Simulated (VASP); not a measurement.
Output of a VASP run:

File OSZICAR:
```
       N       E                     dE             d eps       ncg     rms          rms(c)
DAV:   1     0.313068169124E+03    0.31307E+03   -0.22575E+04   844   0.114E+03
DAV:   2    -0.110085235374E+02   -0.32408E+03   -0.31500E+03   684   0.347E+02
DAV:   3    -0.326593107915E+02   -0.21651E+02   -0.21556E+02   746   0.112E+02
DAV:   4    -0.333419256285E+02   -0.68261E+00   -0.68234E+00   678   0.186E+01
DAV:   5    -0.333554615257E+02   -0.13536E-01   -0.13535E-01   753   0.282E+00    0.793E+00
DAV:   6    -0.310249876670E+02    0.23305E+01   -0.17328E+00   739   0.584E+00    0.371E+00
DAV:   7    -0.302409072929E+02    0.78408E+00   -0.18709E+00   725   0.474E+00    0.883E-01
DAV:   8    -0.302237940219E+02    0.17113E-01   -0.17000E-01   711   0.367E+00    0.221E-01
DAV:   9    -0.302159147615E+02    0.78793E-02   -0.43467E-02   741   0.115E+00    0.169E-01
DAV:  10    -0.302130393157E+02    0.28754E-02   -0.49062E-03   725   0.487E-01    0.820E-02
DAV:  11    -0.302129890336E+02    0.50282E-04   -0.13648E-03   707   0.251E-01    0.496E-02
DAV:  12    -0.302139850472E+02   -0.99601E-03   -0.56288E-04   662   0.186E-01    0.332E-02
DAV:  13    -0.302152765003E+02   -0.12915E-02   -0.32680E-04   554   0.188E-01    0.139E-02
DAV:  14    -0.302155376923E+02   -0.26119E-03   -0.88701E-05   634   0.667E-02    0.118E-02
DAV:  15    -0.302158196006E+02   -0.28191E-03   -0.51688E-05   502   0.405E-02    0.445E-03
DAV:  16    -0.302158696718E+02   -0.50071E-04   -0.14649E-05   484   0.286E-02    0.420E-03
DAV:  17    -0.302159319853E+02   -0.62314E-04   -0.29156E-06   424   0.102E-02    0.276E-03
DAV:  18    -0.302160775209E+02   -0.14554E-03   -0.24084E-05   473   0.200E-02    0.388E-03
DAV:  19    -0.302160813510E+02   -0.38301E-05   -0.87547E-07   422   0.595E-03
   1 F= -.30216081E+02 E0= -.30216081E+02  d E =-.302161E+02
       N       E                     dE             d eps       ncg     rms          rms(c)
DAV:   1    -0.302164853695E+02   -0.40785E-03   -0.50501E-02   627   0.101E+00    0.131E-02
DAV:   2    -0.302165506558E+02   -0.65286E-04   -0.73442E-04   691   0.146E-01    0.633E-03
DAV:   3    -0.302165493355E+02    0.13203E-05   -0.26384E-05   511   0.290E-02    0.327E-03
DAV:   4    -0.302165488891E+02    0.44638E-06   -0.29123E-06   415   0.153E-02
   2 F= -.30216549E+02 E0= -.30216549E+02  d E =-.467538E-03
       N       E                     dE             d eps       ncg     rms          rms(c)
DAV:   1    -0.302167423716E+02   -0.19304E-03   -0.45491E-01   718   0.303E+00    0.390E-02
DAV:   2    -0.302173116655E+02   -0.56929E-03   -0.66404E-03   691   0.432E-01    0.173E-02
DAV:   3    -0.302172808412E+02    0.30824E-04   -0.25360E-04   655   0.896E-02    0.903E-03
DAV:   4    -0.302172614819E+02    0.19359E-04   -0.35760E-05   693   0.430E-02    0.397E-03
DAV:   5    -0.302172629146E+02   -0.14327E-05   -0.12140E-05   530   0.203E-02
   3 F= -.30217263E+02 E0= -.30217263E+02  d E =-.118156E-02
```

File OUTCAR:
```
------------------------ aborting loop because EDIFF is reached ----------------------------------------
  FORCE on cell =-STRESS in cart. coord.  units (eV):
  Direction    XX          YY          ZZ          XY          YZ          ZX
  --------------------------------------------------------------------------------------
  Total       -1.2102867     -1.2102867     -0.4902900      0.0000000      0.0000000      0.0000000
  in kB       -5.6789619     -5.6789619     -2.3005610      0.0000000      0.0000000      0.0000000
  external PRESSURE =      -4.5528283 kB  Pullay stress =       0.0000000 kB
  volume of cell :      341.45
      direct lattice vectors                 reciprocal lattice vectors
     3.412862824  0.000000000  0.000000000     0.293009140  0.000000000  0.000000000
     0.000000000  3.412862824  0.000000000     0.000000000  0.293009140  0.000000000
     0.000000000  0.000000000 29.315156664     0.000000000  0.000000000  0.034112047
 POSITION                                       TOTAL-FORCE (eV/Angst)
 -----------------------------------------------------------------------------------
      0.00000      1.70643      8.63421        -0.000000      0.000000      0.012324
      1.70643      0.00000     11.03640        -0.000000      0.000000     -0.007434
      0.00000      1.70643     13.44975        -0.000000      0.000000     -0.001739
      1.70643      0.00000     15.86541         0.000000      0.000000      0.001739
      0.00000      1.70643     18.27876         0.000000      0.000000      0.007434
      1.70643      0.00000     20.68095        -0.000000      0.000000     -0.012324
      0.00000      1.70643     11.03629        -0.000000      0.000000     -0.000210
      1.70643      0.00000      8.61585        -0.000000     -0.000000     -0.014263
      0.00000      1.70643     15.86417        -0.000000     -0.000000      0.001960
      1.70643      0.00000     13.45098         0.000000      0.000000     -0.001960
      0.00000      1.70643     20.69931        -0.000000     -0.000000      0.014263
      1.70643      0.00000     18.27887         0.000000     -0.000000      0.000210
 -----------------------------------------------------------------------------------
    total drift:                                0.000000      0.000000      0.000000
  FREE ENERGIE OF THE ION-ELECTRON SYSTEM (eV)
  ---------------------------------------------------
  free  energy   TOTEN  =       -30.2172629146 eV

  energy  without entropy=      -30.2172629146  energy(sigma->0) =      -30.21726291

 reached required accuracy - stopping structural energy minimisation
```
(Selected blocks of OUTCAR.)

File POSCAR:
```
NaH(100) slab
1
    3.4128628243    -0.0000000000    -0.0000000000
   -0.0000000000     3.4128628243     0.0000000000
    0.0000000000     0.0000000000    29.3151566640
Na H
6 6
Direct
  0.0000000000   0.5000000000   0.2941970000
  0.5000000000   0.0000000000   0.3765180000
  0.0000000000   0.5000000000   0.4588390000
  0.5000000000   0.0000000000   0.5411610000
  0.0000000000   0.5000000000   0.6234820000
  0.5000000000   0.0000000000   0.7058030000
  0.0000000000   0.5000000000   0.3765180000
  0.5000000000   0.0000000000   0.2941970000
  0.0000000000   0.5000000000   0.5411610000
  0.5000000000   0.0000000000   0.4588390000
  0.0000000000   0.5000000000   0.7058030000
  0.5000000000   0.0000000000   0.6234820000
```

### Question
Reconstruct the remaining input files.

### Answer
This is not unique; one that fits is the input of the run itself, PBE GGA, plane waves, VASP's PBE PAW potentials (set 64).

**KPOINTS**
```
Automatic mesh
0
Gamma
6 6 1
0 0 0
```

INCAR:
```
ALGO  =  Normal
DIPOL  =  0.5 0.5 0.5
EDIFF  =  1E-5
EDIFFG  =  -0.03
ENCUT  =  400
GGA  =  PE
IBRION  =  2
IDIPOL  =  3
ISIF  =  2
ISMEAR  =  0
LASPH  =  .TRUE.
LCHARG  =  .FALSE.
LDIPOL  =  .TRUE.
LREAL  =  .FALSE.
LWAVE  =  .TRUE.
NELM  =  100
NELMIN  =  4
NSW  =  50
PREC  =  Normal
SIGMA  =  0.05
SYSTEM  =  NaH(100) slab
```

POTCAR, in this order: Na_pv H (PBE.64 set). Program: vasp_std.

The cell is a thin slab with vacuum, built from NaH (rock salt): (100) face.
